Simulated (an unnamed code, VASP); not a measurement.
**Cross-check of Sb between VASP and the unnamed code**

Aim: how closely do two programs agree when they are given the same cell, functional and k mesh? The cell is taken from a series of runs on this material, whose earlier steps may have relaxed, scaled, displaced or heated it; both programs get it as it stands.

Calculated with the unnamed code; plane waves, with VASP 6.6.1 beside it; PBE.

## Step 1: Starting point

The cell holds 2 atoms: 2 Sb. Its edges and angles: a = 4.206 Å, b = 4.144 Å, c = 27.080 Å, α = 90.0°, β = 90.0°, γ = 120.5°. Vacuum lies along c.

As a file:

```xyz
2
Lattice="4.2057 0.0000 0.0000 -2.1029 3.5708 0.0000 0.0000 0.0000 27.0800" Properties=species:S:1:pos:R:3
Sb    0.0000    2.3741   10.8093
Sb    2.1029    1.1968    9.1907
```

## Step 2: VASP: zone-centre phonons, PBE, pair 1

Second derivatives magnify differences that forces hide, and they need a tight electronic threshold.

Lines of VASP's logs that name or quote its potential files are left out.

INCAR

```
SYSTEM = Sb
PREC = Accurate
ENCUT = 500
EDIFF = 1E-08
NELM = 120
ISMEAR = 0
SIGMA = 0.01
LREAL = .FALSE.
ALGO = Normal
GGA = PE
NBANDS = 11
LORBIT = 11
LWAVE = .FALSE.
LCHARG = .FALSE.
ISIF = 2
IBRION = 8
LASPH = .TRUE.
GGA_COMPAT = .FALSE.
EFERMI = MIDGAP
NELMDL = -8
KPAR = 2
```

POSCAR

```
Sb
1.0
    4.2057226977      0.0000000000      0.0000000000
   -2.1028613488      3.5708457818      0.0000000000
    0.0000000000      0.0000000000     27.0800000000
Sb
2
Direct
    0.3324213131      0.6648426262      0.3991614660
    0.6675786869      0.3351573738      0.3393909712
```

KPOINTS

```
Automatic mesh
0
Gamma
9 9 1
0 0 0
```

PAW data sets: Sb (PBE family, release 64).

Launch:

```
> mpirun -np 2 vasp_std
```

Numbers of over 12 decimals in the logs are rounded to 6 here.

Log:

```text
[banner, memory and clock lines left out]
running    2 mpi-ranks, on    1 nodes
 distrk:  each k-point on    1 cores,    2 groups
 distr:  one band on    1 cores,    1 groups

 POSCAR found type information on POSCAR Sb
 POSCAR found :  1 types and       2 ions
 LDA part: xc-table for (Slater+PW92), standard interpolation
 POSCAR, INCAR and KPOINTS ok, starting setup
 FFT: planning ... GRIDC
 FFT: planning ... GRID_SOFT
 FFT: planning ... GRID
 WAVECAR not read
 entering main loop
       N       E                     dE             d eps       ncg     rms          rms(c)
DAV:   1     0.554325868019E+02    0.55433E+02   -0.23405E+03   550   0.522E+02
DAV:   2    -0.303918884830E+01   -0.58472E+02   -0.52296E+02   841   0.869E+01
DAV:   3    -0.807574381427E+01   -0.50366E+01   -0.50224E+01   848   0.331E+01
DAV:   4    -0.813829538889E+01   -0.62552E-01   -0.62543E-01   665   0.456E+00
DAV:   5    -0.814030643435E+01   -0.20110E-02   -0.20110E-02   743   0.943E-01
DAV:   6    -0.814038047153E+01   -0.74037E-04   -0.74037E-04   752   0.140E-01
DAV:   7    -0.814038435358E+01   -0.38820E-05   -0.38820E-05   783   0.223E-02
DAV:   8    -0.814038442940E+01   -0.75820E-07   -0.75733E-07   760   0.290E-03    0.289E+00
DAV:   9    -0.811516115870E+01    0.25223E-01   -0.12537E-02   610   0.590E-01    0.179E+00
DAV:  10    -0.809834665670E+01    0.16815E-01   -0.32693E-02   661   0.945E-01    0.101E-01
DAV:  11    -0.809832147719E+01    0.25180E-04   -0.18519E-03   723   0.227E-01    0.402E-02
DAV:  12    -0.809817682402E+01    0.14465E-03   -0.33054E-04   723   0.928E-02    0.212E-02
DAV:  13    -0.809817066454E+01    0.61595E-05   -0.38170E-05   660   0.311E-02    0.105E-02
DAV:  14    -0.809818846112E+01   -0.17797E-04   -0.33215E-05   621   0.210E-02    0.633E-03
[...]
DAV:  19    -0.809839662463E+01   -0.70550E-05   -0.30697E-07   764   0.139E-03    0.320E-04
DAV:  20    -0.809840276476E+01   -0.61401E-05   -0.15608E-07   631   0.935E-04    0.152E-04
DAV:  21    -0.809840472033E+01   -0.19556E-05   -0.46766E-08   639   0.511E-04    0.666E-05
DAV:  22    -0.809840541740E+01   -0.69707E-06   -0.10767E-08   722   0.241E-04    0.281E-05
DAV:  23    -0.809840564009E+01   -0.22268E-06   -0.31743E-09   672   0.136E-04    0.996E-06
DAV:  24    -0.809840569478E+01   -0.54699E-07    0.22660E-10   684   0.551E-05    0.494E-06
DAV:  25    -0.809840570884E+01   -0.14051E-07    0.75643E-10   518   0.230E-05    0.142E-06
DAV:  26    -0.809840571311E+01   -0.42762E-08    0.82538E-10   481   0.107E-05
   1 F= -.80984057E+01 E0= -.80984057E+01  d E =0.000000E+00
 Linear response reoptimize wavefunctions to high precision
DAV:   1    -0.809840571374E+01   -0.62948E-09    0.84348E-10   549   0.399E-06
DAV:   2    -0.809840571377E+01   -0.27057E-10    0.84820E-10   476   0.945E-07
 Linear response DOF=           3
 Linear response progress:
  Degree of freedom:   1/  3
       N       E                     dE             d eps       ncg     rms          rms(c)
RMM:   1    -0.240291746186E-01   -0.24029E-01    0.22993E-02  1916   0.112E+00
RMM:   2    -0.234391531217E-01    0.59002E-03   -0.16521E-03  1448   0.241E-01    0.476E-02
RMM:   3    -0.234159794228E-01    0.23174E-04   -0.71783E-05  1422   0.542E-02    0.268E-02
RMM:   4    -0.233850234259E-01    0.30956E-04   -0.12298E-05  1535   0.230E-02    0.471E-03
RMM:   5    -0.233798859934E-01    0.51374E-05   -0.10047E-06  1588   0.696E-03    0.162E-03
RMM:   6    -0.233760622955E-01    0.38237E-05   -0.18075E-07  1601   0.217E-03    0.374E-04
RMM:   7    -0.233753076728E-01    0.75462E-06   -0.26214E-08  1667   0.687E-04    0.168E-04
RMM:   8    -0.233748892020E-01    0.41847E-06   -0.59015E-09  1614   0.295E-04    0.237E-05
RMM:   9    -0.233749359547E-01   -0.46753E-07    0.82209E-11  1713   0.837E-05    0.116E-05
RMM:  10    -0.233749671692E-01   -0.31214E-07   -0.83155E-10  1650   0.383E-05    0.240E-06
RMM:  11    -0.233749644200E-01    0.27492E-08   -0.14413E-09  1752   0.123E-05    0.993E-07
 first order change of Fermi-energy  -0.33967E-03
 force on displaced ion       1 direction 1 :  -5.603   0.001   0.000
 Linear response progress:
  Degree of freedom:   2/  3
       N       E                     dE             d eps       ncg     rms          rms(c)
RMM:   1    -0.240303489075E-01   -0.24030E-01    0.19941E-02  1149   0.111E+00
RMM:   2    -0.232704278580E-01    0.75992E-03   -0.17512E-03   887   0.246E-01    0.473E-02
RMM:   3    -0.232429578233E-01    0.27470E-04   -0.74313E-05   870   0.541E-02    0.266E-02
RMM:   4    -0.232101416553E-01    0.32816E-04   -0.12834E-05   939   0.228E-02    0.472E-03
RMM:   5    -0.232051354296E-01    0.50062E-05   -0.12272E-06   967   0.695E-03    0.163E-03
RMM:   6    -0.232017901916E-01    0.33452E-05   -0.15147E-07   996   0.217E-03    0.393E-04
RMM:   7    -0.232010614532E-01    0.72874E-06   -0.21274E-08  1023   0.659E-04    0.190E-04
RMM:   8    -0.232006431164E-01    0.41834E-06    0.24020E-10  1007   0.288E-04    0.378E-05
RMM:   9    -0.232005992975E-01    0.43819E-07   -0.10010E-09  1039   0.951E-05    0.121E-05
RMM:  10    -0.232006622179E-01   -0.62920E-07   -0.44749E-10  1014   0.414E-05    0.346E-06
RMM:  11    -0.232006553769E-01    0.68410E-08   -0.63009E-11  1059   0.142E-05    0.112E-06
 first order change of Fermi-energy  -0.56229E+00
 force on displaced ion       1 direction 2 :  -0.000  -5.726   0.129
 Linear response progress:
  Degree of freedom:   3/  3
       N       E                     dE             d eps       ncg     rms          rms(c)
RMM:   1    -0.421451499782E-01   -0.42145E-01    0.28492E-02  1075   0.113E+00
RMM:   2    -0.415957206928E-01    0.54943E-03   -0.16724E-03   923   0.237E-01    0.709E-02
RMM:   3    -0.413212465585E-01    0.27447E-03   -0.17474E-04   991   0.693E-02    0.414E-02
RMM:   4    -0.411009651853E-01    0.22028E-03   -0.15591E-04  1020   0.535E-02    0.123E-02
RMM:   5    -0.410886770134E-01    0.12288E-04   -0.60780E-06  1001   0.140E-02    0.781E-03
RMM:   6    -0.411075625008E-01   -0.18885E-04   -0.19325E-06  1023   0.718E-03    0.290E-03
RMM:   7    -0.411126832387E-01   -0.51207E-05   -0.28071E-07  1024   0.254E-03    0.779E-04
RMM:   8    -0.411212075195E-01   -0.85243E-05   -0.91843E-07  1041   0.299E-03    0.400E-04
RMM:   9    -0.411236707336E-01   -0.24632E-05   -0.54070E-08  1019   0.746E-04    0.336E-04
RMM:  10    -0.411270027432E-01   -0.33320E-05   -0.20586E-07  1034   0.101E-03    0.158E-04
RMM:  11    -0.411272902255E-01   -0.28748E-06   -0.23570E-08  1076   0.306E-04    0.116E-04
RMM:  12    -0.411276482485E-01   -0.35802E-06   -0.10323E-07  1104   0.569E-04    0.458E-05
RMM:  13    -0.411276732547E-01   -0.25006E-07   -0.50106E-09  1089   0.145E-04    0.477E-05
RMM:  14    -0.411277961234E-01   -0.12287E-06   -0.97723E-09  1112   0.212E-04    0.316E-05
RMM:  15    -0.411278301823E-01   -0.34059E-07    0.22544E-08  1065   0.424E-05    0.113E-05
RMM:  16    -0.411279010730E-01   -0.70891E-07    0.25504E-08  1082   0.566E-05    0.549E-06
RMM:  17    -0.411279151085E-01   -0.14036E-07    0.28410E-08  1067   0.162E-05    0.684E-06
RMM:  18    -0.411278976825E-01    0.17426E-07    0.18567E-09  1067   0.133E-05    0.108E-06
RMM:  19    -0.411278997952E-01   -0.21127E-08    0.35290E-09   957   0.404E-06    0.102E-06
 first order change of Fermi-energy   0.21324E+01
 force on displaced ion       1 direction 3 :   0.000   0.126  -8.870
 Linear response finished
```

Parts of OUTCAR (step 2):

```text
ion  position               nearest neighbor table
   1  0.332  0.665  0.399-   2 2.89   2 2.90   2 2.90
   2  0.668  0.335  0.339-   1 2.89   1 2.90   1 2.90

  LATTYP: Found a base centered orthorhombic cell.
 ALAT       =     4.2057226977
 B/A-ratio  =     1.6980890270
 C/A-ratio  =     6.4388458171

 Subroutine GETGRP returns: Found  4 space group operations
 (whereof  2 operations were pure point group operations)

The static configuration has the point symmetry C_1h.
 The point group associated with its full space group is C_2h.

 Found     25 irreducible k-points:

   k-points           NKPTS =     25   k-points in BZ     NKDIM =     25   number of bands    NBANDS=     11

   dimension x,y,z NGX =    32 NGY =   30 NGZ =  200
   dimension x,y,z NGXF=    64 NGYF=   60 NGZF=  400

   ENCUT  =  500.0 eV  36.75 Ry    6.06 a.u.   7.67  7.56 49.37*2*pi/ulx,y,z

   NELECT =      10.0000    total number of electrons

 k-points in reciprocal lattice and weights: Automatic mesh
   0.00000000  0.00000000  0.00000000       0.012
   0.11111111  0.00000000  0.00000000       0.049
   0.22222222  0.00000000  0.00000000       0.049
   0.33333333  0.00000000  0.00000000       0.049
   0.44444444  0.00000000  0.00000000       0.049
   0.00000000  0.11111111  0.00000000       0.025
   0.11111111  0.11111111  0.00000000       0.049
   0.22222222  0.11111111  0.00000000       0.049
   0.33333333  0.11111111  0.00000000       0.049
[...]
0.00000000  0.44444444  0.00000000       0.025
   0.11111111  0.44444444  0.00000000       0.025

 average (electrostatic) potential at core
       1 -95.4400       2 -95.4400

  Total       -0.5287669     -0.0912345      0.1301133     -0.0000000     -0.0002719     -0.0000000
  in kB       -2.0831209     -0.3594258      0.5125921     -0.0000000     -0.0010713     -0.0000000
  external PRESSURE =      -0.6433182 kB  Pullay stress =       0.0000000 kB

  energy-cutoff  :      500.00
  volume of cell :      406.69
      direct lattice vectors                 reciprocal lattice vectors
     4.205722698  0.000000000  0.000000000     0.237771264  0.140022849  0.000000000
    -2.102861349  3.570845782  0.000000000     0.000000000  0.280045698  0.000000000
     0.000000000  0.000000000 27.080000000     0.000000000  0.000000000  0.036927622

 POSITION                                       TOTAL-FORCE (eV/Angst)
 -----------------------------------------------------------------------------------
      0.00000      2.37405     10.80929        -0.000000     -0.000206      0.081525
      2.10286      1.19680      9.19071         0.000000      0.000206     -0.081525
 -----------------------------------------------------------------------------------
    total drift:                               -0.000000      0.000000      0.000002

 Eigenvectors and eigenvalues of the dynamical matrix
 ----------------------------------------------------

   1 f  =    5.969257 THz    37.505948 2PiTHz  199.112984 cm-1    24.686853 meV
             X         Y         Z           dx          dy          dz
      0.000000  2.374050 10.809292    -0.000000   -0.028651    0.706526
      2.102861  1.196795  9.190708     0.000000    0.028651   -0.706526

   2 f  =    4.792434 THz    30.111751 2PiTHz  159.858390 cm-1    19.819905 meV
             X         Y         Z           dx          dy          dz
      0.000000  2.374050 10.809292    -0.000000   -0.706526   -0.028651
      2.102861  1.196795  9.190708     0.000000    0.706526    0.028651

   3 f  =    4.742963 THz    29.800919 2PiTHz  158.208232 cm-1    19.615312 meV
             X         Y         Z           dx          dy          dz
      0.000000  2.374050 10.809292    -0.707107    0.000000    0.000000
      2.102861  1.196795  9.190708     0.707107   -0.000000   -0.000000

   4 f  =    0.000000 THz     0.000000 2PiTHz    0.000001 cm-1     0.000000 meV
             X         Y         Z           dx          dy          dz
      0.000000  2.374050 10.809292     0.705312   -0.049403    0.009726
      2.102861  1.196795  9.190708     0.705312   -0.049403    0.009726

   5 f/i=    0.000000 THz     0.000000 2PiTHz    0.000002 cm-1     0.000000 meV
             X         Y         Z           dx          dy          dz
      0.000000  2.374050 10.809292     0.050170    0.701121   -0.076894
      2.102861  1.196795  9.190708     0.050170    0.701121   -0.076894

   6 f/i=    0.000000 THz     0.000000 2PiTHz    0.000002 cm-1     0.000000 meV
             X         Y         Z           dx          dy          dz
      0.000000  2.374050 10.809292     0.004271   -0.077389   -0.702846
      2.102861  1.196795  9.190708     0.004271   -0.077389   -0.702846

 ELASTIC MODULI CONTR FROM IONIC RELAXATION (kBar)
 Direction    XX          YY          ZZ          XY          YZ          ZX
 --------------------------------------------------------------------------------
 XX         -28.4688    -10.5414    -42.5969     -0.0000    -20.1320     -0.0000
 YY         -10.5414    -29.0076    -41.6727     -0.0000     22.9718      0.0000
 ZZ         -42.5969    -41.6727    -90.4570     -0.0000      1.2677      0.0000
 XY          -0.0000     -0.0000     -0.0000     -7.5848      0.0000    -20.3045
 YZ         -20.1320     22.9718      1.2677      0.0000    -51.1132     -0.0000
 ZX          -0.0000      0.0000      0.0000    -20.3045     -0.0000    -54.3553
 --------------------------------------------------------------------------------
```

## Step 3: unnamed code: zone-centre phonons, PBE, pair 1

The unnamed code runs on its PAW soft_1 files.

The same cell, functional and mesh now go to the unnamed code, which takes its cutoff from its data sets.

input.yaml

```yaml
crystal:
  lattice:
    - [4.2057226977, 0.0, 0.0]
    - [-2.1028613488, 3.5708457818, 0.0]
    - [0.0, 0.0, 27.08]
  atoms:
    - { symbol: Sb, position: [0.3324213131, 0.6648426262, 0.399161466] }
    - { symbol: Sb, position: [0.6675786869, 0.3351573738, 0.3393909712] }
  periodic: [true, true, false]
kpoints:
  mp_grid: { grid: [9, 9, 1] }
hamiltonian:
  xc: pbe
  pseudopotentials: { kind: paw, paw: { folder: soft_1 } }
scf:
  occupations: { method: fixed }
output:
  eigenvalues: true
phonons:
  method: dfpt
```

Launch:

```
> dft run input.yaml --threads 4 --pin off --max-ram 16384MiB --backend cpu --events-out ev --progress --plain --runs-dir out
```

Log:

```text
Warning: crystal.symmetry: narrowed to the stabiliser of the run's FFT grids — unitary ops 4 → 2. A phonons.method: dfpt run fills in the rows of the dynamical matrix that it does not solve by its symmetry operations, which is exact only for operations that map its FFT grids onto themselves: filled in by any other, the frequencies could depend on the order in which like atoms are typed, or, by more than the grids' own error, on where the crystal sits among the grids' points. Excluded: 2 operations. The run can therefore solve more perturbations, solve them on more k-points, or both, and cost more. [rest of the remark cut]
Engine: dft, aarch64-unknown-linux-gnu
Pseudopotentials: kind: paw
Pseudopotential: Sb, paw, valence charge 15, recommended cutoff 420 eV (normal), soft_1/Sb.paw
Functional definition: PBE
  parameter kappa = 0.804
  parameter beta = 0.066725
  exchange = pbe_x(kappa = kappa, mu = beta*pi^2/3)
  correlation = pbe_c(beta = beta)
Crystal: 2 atoms, lattice volume = 406.687 Å³
Basis set: ecut = 420 eV, 7871 PW (Γ), exchange–correlation on 60×60×384 points (8 copies of the dense FFT grid, shifted against one another)
Bands: 19, of which v1, the nominal top of the filled ones, is band 15 counted from 1 (14 counted from 0)
Symmetry: 4 space group operations
k-points: 25 of 81 (irreducible under 2 space group operations, time reversal used)
Non-local potential: Sb, projectors of the file, l = 0: 2, l = 1: 2, l = 2: 2, l = 3: 1
PAW form: soft (Blöchl's): semilocal exchange-correlation on the pseudo side does not see the compensation charge
PAW one-centre angular grid: Sb, 590 points (default); XC on 64 Gauss nodes
Initial density: superposition of atomic densities (neutral atoms: chi_scale 0, normalization atom)
Initial wavefunctions: pseudopotential atomic-orbital guess
Functional: x = pbe(κ = 0.804, μ = 0.219515), c = pbe(β = 0.066725)
iter 1 solved again at ethr=7.60e-4 eV; its pass at ethr=3.10e-3 eV (dr2=2.28e-1 eV) is discarded
SCF iter   1: F=—  HF=-12969.012936 eV  |F-HF|=—  |Δ(HF+E_count)|=         —  Δρ=7.52e-3  dr2=2.32e-1  ethr=7.60e-4  ⟨swp⟩=2.2  Hψ=3404  notcnv=0  defer=42
preconditioner: auto → Resta (q_TF=auto, 1.767 Å⁻¹)  ε∞=1.5  [insulator: Δε(μ)=1.335 eV  Ē_g=7.936 eV  n_scr=28 (ndim 8)  ℏωp=5.8 eV  f_vac=0.769  ε∞_Penn≈1.5  vacuum switching on, ρ_ref=4.6e-3 e/Å³]
SCF iter   2: F=—  HF=-12968.988880 eV  |F-HF|=—  |Δ(HF+E_count)|=   2.41e-2  Δρ=3.93e-3  dr2=5.74e-2  ethr=7.60e-4  ⟨swp⟩=2.0  Hψ=578  notcnv=0  defer=48
SCF iter   3: F=—  HF=-12968.986429 eV  |F-HF|=—  |Δ(HF+E_count)|=   2.45e-3  Δρ=4.53e-4  dr2=3.54e-4  ethr=1.91e-4  ⟨swp⟩=4.0  Hψ=955  notcnv=0  defer=50
SCF iter   4: F=—  HF=-12968.986524 eV  |F-HF|=—  |Δ(HF+E_count)|=   9.44e-5  Δρ=1.22e-4  dr2=7.08e-5  ethr=1.18e-6  ⟨swp⟩=3.0  Hψ=1015  notcnv=0  defer=50
SCF iter   5: F=—  HF=-12968.986503 eV  |F-HF|=—  |Δ(HF+E_count)|=   2.11e-5  Δρ=1.81e-5  dr2=4.55e-6  ethr=2.36e-7  ⟨swp⟩=3.0  Hψ=973  notcnv=0  defer=49
SCF iter   6: F=—  HF=-12968.986501 eV  |F-HF|=—  |Δ(HF+E_count)|=   1.89e-6  Δρ=7.30e-6  dr2=3.68e-7  ethr=1.52e-8  ⟨swp⟩=3.4  Hψ=975  notcnv=0  defer=46
SCF iter   7: F=—  HF=-12968.986454 eV  |F-HF|=—  |Δ(HF+E_count)|=   4.68e-5  Δρ=2.26e-6  dr2=2.66e-8  ethr=1.23e-9  ⟨swp⟩=3.7  Hψ=964  notcnv=0  defer=46
SCF iter   8: F=—  HF=-12968.986454 eV  |F-HF|=—  |Δ(HF+E_count)|=   1.72e-9  Δρ=3.41e-7  dr2=4.34e-10  ethr=8.86e-11  ⟨swp⟩=2.9  Hψ=919  notcnv=0  defer=46
SCF iter   9: F=-12968.986454 eV  HF=-12968.986454 eV  |F-HF|=1.82e-11  |Δ(HF+E_count)|=  5.49e-10  Δρ=7.86e-8  dr2=3.07e-11  ethr=1.00e-12  ⟨swp⟩=22.1  Hψ=5048  notcnv=0
SCF 1 converged in 9 iterations: F = -12968.986454 eV  dr2 = 3.07e-11
  greatest PAW one-centre occupation: 0.996 electrons in one spin orbital (limit 2), on the Sb atom at site 1 (counted from 0), in its partial waves of l = 2
DFPT response loops at Γ: preconditioner auto → none (the input reference at scf.mixing.eps_inf says where Resta's filter doesn't serve); β = 0.50; Broyden in place of MSR1
SCF converged after 9 iterations
Free energy (F): -12968.986454 eV
Harris-Foulkes:  -12968.986454 eV  (|F-HF|=1.82e-11)
Internal energy: -12968.986454 eV  (E = F + TS)
E sigma→0 (E₀):  -12968.986454 eV
Fermi energy:    -4.884637 eV
--- Per-component energies (eV) ---
  E_band       = -758.240560
  E_kinetic    = 323.455077
  E_local      = -34124.803560  (includes V_loc(G=0)·N_el)
  E_nonlocal   = 779.229398
  E_hartree    = 16578.552068
  E_xc         = -196.239427
  E_vxc        = -179.401708  (∫ρ·V_xc dr)
  E_paw        = -9087.052018  (= ΣΔE_a)
  E_vpaw       = -713.824398  (= ΣTr[D̂ρ^β])
  E_aug_tail   = 0.000277  (compensation charges beyond the density's cutoff)
  E_ewald      = 12757.871730
  E_smearing   = -0.000000  (= −TS)
  E_closure    = 0.000000  (closes the sum)
  Σ components = -12968.986454   (vs F -12968.986454, Δ=0.00e0)
--- Band table (eV; the first three rows and the last of 25) ---
  k-point 0: bands = [... 11 lower, -11.1050, -5.3514, -5.0262, -4.8846, -3.4372, -2.1927, -2.0987, -0.5232]
  k-point 1: bands = [... 11 lower, -11.1120, -5.9282, -5.3043, -5.3020, -2.9573, -2.0463, -1.9259, -0.3586]
  k-point 2: bands = [... 11 lower, -11.2393, -7.1597, -5.8323, -5.2848, -3.4814, -1.5401, -1.4090, -0.0257]
  k-point 24: bands = [... 11 lower, -12.0388, -7.4817, -7.4271, -5.6732, -2.5199, -2.2981, -1.0084, 0.9652]
--- Phonons (Γ-DFPT): 6 representative perturbations + reference, on 25 of 81 k-points (Σ response iterations 20) ---
  ASR residual: 1.513e-4 → 0.000e0 eV/Å²; symmetrization residual: 1.808e-5 eV/Å²
  The last average, over the group as it would stand without the narrowing to the FFT grids, took up to 8.882e-16 eV/Å² of the zone centre's force constants
  ASR residual per site (eV/Å²): 1.51e-4 1.32e-4
  Γ frequencies (cm⁻¹): 0.00 0.00 0.00 156.29 157.98 195.77
  non-analytic LO–TO correction: not included (Born effective charges unavailable; polar crystals: no LO–TO splitting at Γ)
```

Elapsed: 33 s, on 4 threads of Arm Neoverse V1, shared host; peak memory 1.1 GiB.

The column dr2 measures how far the density is from self-consistency, as an energy; F and HF (Harris–Foulkes) agree once it is small.

(Continued in part 2 of 2.)

[Lines on the potential files, build, host, timing and source positions are cut from VASP's logs without a mark.]

[Logs are printed without paths, hosts, clocks, repeated set-up lines and the standing remarks that a program may print on its own settings, such as how far it seeks lower states.]

[Hosts, paths, dates, database ids (printed as entryN), source tags and the programs' standing remarks are cut or masked in the printed files.]

[VASP runs that did not converge can be left out without a line of their own.]
